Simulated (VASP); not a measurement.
Level of theory: PBE GGA with D3 dispersion (Becke-Johnson damping), VASP's PBE PAW potentials (set 64) (plane waves; VASP).

VASP ran on this input.

KPOINTS:
```
Regular mesh
0
G
  6 6 4
0 0 0
```

POSCAR:
```
CdI2
1
    2.0773045851    -3.5979973665     0.0000000000
    2.0773045851     3.5979973665     0.0000000000
    0.0000000000     0.0000000000     6.7488343021
Cd I
1 2
Direct
  0.0000000000   0.0000000000   1.0000000000
  0.3333330000   0.6666670000   0.2518289783
  0.6666670000   0.3333330000   0.7481710217
```

INCAR:
```
! general
SYSTEM  = CdI2
PREC    = Accurate
ENCUT   = 520
LREAL   = .FALSE.
LASPH   = .TRUE.

! electronic loop
EDIFF   = 1E-7
NELM    = 100
ALGO    = Normal
LMAXMIX = 4

! smearing
ISMEAR  = 0
SIGMA   = 0.05

! functional
GGA     = PE
IVDW    = 12

! ions
IBRION  = 2
NSW     = 30
ISIF    = 4
EDIFFG  = -0.01

! output
LWAVE   = .FALSE.
LCHARG  = .FALSE.
```

POTCAR, in this order: Cd I (PBE.64 set). Program: vasp_std.

The resulting files:

File OSZICAR:
```
       N       E                     dE             d eps       ncg     rms          rms(c)
DAV:   1     0.165062592967E+03    0.16506E+03   -0.11718E+04   816   0.131E+03
DAV:   2     0.380847434531E+01   -0.16125E+03   -0.15750E+03   983   0.282E+02
DAV:   3    -0.554871786778E+01   -0.93572E+01   -0.93380E+01   978   0.688E+01
DAV:   4    -0.568474307572E+01   -0.13603E+00   -0.13601E+00  1238   0.767E+00
DAV:   5    -0.568568928863E+01   -0.94621E-03   -0.94619E-03  1041   0.560E-01    0.770E+00
DAV:   6    -0.539943546982E+01    0.28625E+00   -0.66641E-01   840   0.915E+00    0.618E+00
DAV:   7    -0.537979666902E+01    0.19639E-01   -0.27464E-01   918   0.357E+00    0.200E+00
DAV:   8    -0.537791066123E+01    0.18860E-02   -0.40571E-02   863   0.246E+00    0.514E-01
DAV:   9    -0.537774391346E+01    0.16675E-03   -0.33366E-03  1003   0.668E-01    0.181E-01
DAV:  10    -0.537778857798E+01   -0.44665E-04   -0.30181E-04   884   0.178E-01    0.392E-02
DAV:  11    -0.537779440110E+01   -0.58231E-05   -0.18173E-05  1092   0.381E-02    0.156E-02
DAV:  12    -0.537779648023E+01   -0.20791E-05   -0.24779E-06   952   0.140E-02    0.634E-03
DAV:  13    -0.537779677053E+01   -0.29030E-06   -0.85792E-07   873   0.696E-03    0.152E-03
DAV:  14    -0.537779669004E+01    0.80488E-07   -0.72912E-08   762   0.268E-03
   1 F= -.64391501E+01 E0= -.64391501E+01  d E =-.643915E+01
       N       E                     dE             d eps       ncg     rms          rms(c)
DAV:   1    -0.538876652196E+01   -0.10970E-01   -0.61004E-01   816   0.390E+00    0.436E-01
DAV:   2    -0.539045788760E+01   -0.16914E-02   -0.21426E-02   924   0.835E-01    0.164E-01
DAV:   3    -0.539032684524E+01    0.13104E-03   -0.31946E-04  1023   0.132E-01    0.111E-01
DAV:   4    -0.539027275837E+01    0.54087E-04   -0.16898E-04   918   0.913E-02    0.330E-02
DAV:   5    -0.539027143088E+01    0.13275E-05   -0.21883E-05   845   0.342E-02    0.144E-02
DAV:   6    -0.539027136304E+01    0.67847E-07   -0.61067E-07  1036   0.697E-03
   2 F= -.64515524E+01 E0= -.64515524E+01  d E =-.124022E-01
       N       E                     dE             d eps       ncg     rms          rms(c)
DAV:   1    -0.539432268471E+01   -0.40513E-02   -0.35065E+00   816   0.932E+00    0.101E+00
DAV:   2    -0.540420656149E+01   -0.98839E-02   -0.12523E-01   941   0.201E+00    0.399E-01
DAV:   3    -0.540346233277E+01    0.74423E-03   -0.18410E-03   995   0.316E-01    0.276E-01
DAV:   4    -0.540316259106E+01    0.29974E-03   -0.95821E-04   898   0.216E-01    0.855E-02
DAV:   5    -0.540315913602E+01    0.34550E-05   -0.11909E-04   861   0.803E-02    0.342E-02
DAV:   6    -0.540315905428E+01    0.81739E-07   -0.35512E-06  1045   0.169E-02    0.200E-02
DAV:   7    -0.540315878444E+01    0.26984E-06   -0.26463E-06   884   0.102E-02    0.308E-03
DAV:   8    -0.540315870846E+01    0.75981E-07   -0.42470E-07   878   0.402E-03
   3 F= -.64642419E+01 E0= -.64642419E+01  d E =-.250917E-01
       N       E                     dE             d eps       ncg     rms          rms(c)
DAV:   1    -0.540317278533E+01   -0.14001E-04   -0.51758E-03   818   0.359E-01    0.392E-02
DAV:   2    -0.540318681949E+01   -0.14034E-04   -0.17999E-04   932   0.767E-02    0.148E-02
DAV:   3    -0.540318552804E+01    0.12915E-05   -0.25545E-06  1012   0.118E-02    0.103E-02
DAV:   4    -0.540318466467E+01    0.86337E-06   -0.13836E-06   899   0.839E-03    0.311E-03
DAV:   5    -0.540318450843E+01    0.15624E-06   -0.18486E-07   669   0.318E-03    0.119E-03
DAV:   6    -0.540318449713E+01    0.11293E-07   -0.84843E-09   413   0.808E-04
   4 F= -.64642591E+01 E0= -.64642591E+01  d E =-.251090E-01
       N       E                     dE             d eps       ncg     rms          rms(c)
DAV:   1    -0.540995941961E+01   -0.67749E-02   -0.34396E-01   827   0.422E+00    0.421E-01
DAV:   2    -0.540665488205E+01    0.33045E-02   -0.55474E-03   892   0.662E-01    0.224E-01
DAV:   3    -0.540521981401E+01    0.14351E-02   -0.16476E-03   882   0.331E-01    0.991E-02
DAV:   4    -0.540508114197E+01    0.13867E-03   -0.38756E-04   928   0.157E-01    0.320E-02
DAV:   5    -0.540508364809E+01   -0.25061E-05   -0.20959E-05   970   0.420E-02    0.137E-02
DAV:   6    -0.540508470157E+01   -0.10535E-05   -0.12217E-06   989   0.911E-03    0.528E-03
DAV:   7    -0.540508503317E+01   -0.33160E-06   -0.27623E-07   852   0.371E-03    0.209E-03
DAV:   8    -0.540508505234E+01   -0.19167E-07   -0.58160E-08   522   0.155E-03
   5 F= -.64658380E+01 E0= -.64658380E+01  d E =-.157890E-02
       N       E                     dE             d eps       ncg     rms          rms(c)
DAV:   1    -0.541501957364E+01   -0.99345E-02   -0.61971E-01   819   0.567E+00    0.564E-01
DAV:   2    -0.540911471645E+01    0.59049E-02   -0.10014E-02   869   0.889E-01    0.301E-01
DAV:   3    -0.540653649568E+01    0.25782E-02   -0.29771E-03   898   0.449E-01    0.132E-01
DAV:   4    -0.540629477851E+01    0.24172E-03   -0.69023E-04   950   0.212E-01    0.431E-02
DAV:   5    -0.540629905910E+01   -0.42806E-05   -0.36256E-05   966   0.555E-02    0.190E-02
DAV:   6    -0.540630106433E+01   -0.20052E-05   -0.23865E-06   966   0.122E-02    0.696E-03
DAV:   7    -0.540630163941E+01   -0.57508E-06   -0.49478E-07   936   0.497E-03    0.295E-03
DAV:   8    -0.540630168344E+01   -0.44032E-07   -0.11390E-07   647   0.216E-03
   6 F= -.64666208E+01 E0= -.64666208E+01  d E =-.236166E-02
```

File OUTCAR:
```
------------------------ aborting loop because EDIFF is reached ----------------------------------------
 Edisp (eV)   -1.06032
  FORCE on cell =-STRESS in cart. coord.  units (eV):
  Direction    XX          YY          ZZ          XY          YZ          ZX
  --------------------------------------------------------------------------------------
  Total       0.74215     0.74215     0.73802     0.00000    -0.00000     0.00000
  in kB      11.78637    11.78637    11.72090     0.00000    -0.00000     0.00000
  external pressure =       11.76 kB  Pullay stress =        0.00 kB
  volume of cell :      100.88
      direct lattice vectors                 reciprocal lattice vectors
     2.097795852 -3.633489374 -0.000000000     0.238345404 -0.137608769  0.000000000
     2.097795852  3.633489374  0.000000000     0.238345404  0.137608769 -0.000000000
     0.000000000  0.000000000  6.617632862     0.000000000 -0.000000000  0.151111435
  FREE ENERGIE OF THE ION-ELECTRON SYSTEM (eV)
  ---------------------------------------------------
  free  energy   TOTEN  =        -6.4666207729 eV

  energy  without entropy=       -6.4666207729  energy(sigma->0) =       -6.46662077

 reached required accuracy - stopping structural energy minimisation
```
(Selected blocks of OUTCAR.)

### CONTCAR
```
CdI2
   1.00000000000000
     2.0977958523866205   -3.6334893742488155   -0.0000000000000000
     2.0977958523866205    3.6334893742488155    0.0000000000000000
     0.0000000000000000    0.0000000000000000    6.6176328618901916
  Cd              I
     1     2
Direct
     0.0000000000000000    0.0000000000000000    0.0000000000000000
     0.3333330000000032    0.6666669999999968    0.2619476114034509
     0.6666669999999968    0.3333330000000032    0.7380523885965492
```

The compound is CdI2 in the 1T layered structure. This cell is one point of a volume scan, at 0.94 of the reference volume. Symmetry was kept, so distortions that lower it aren't found.
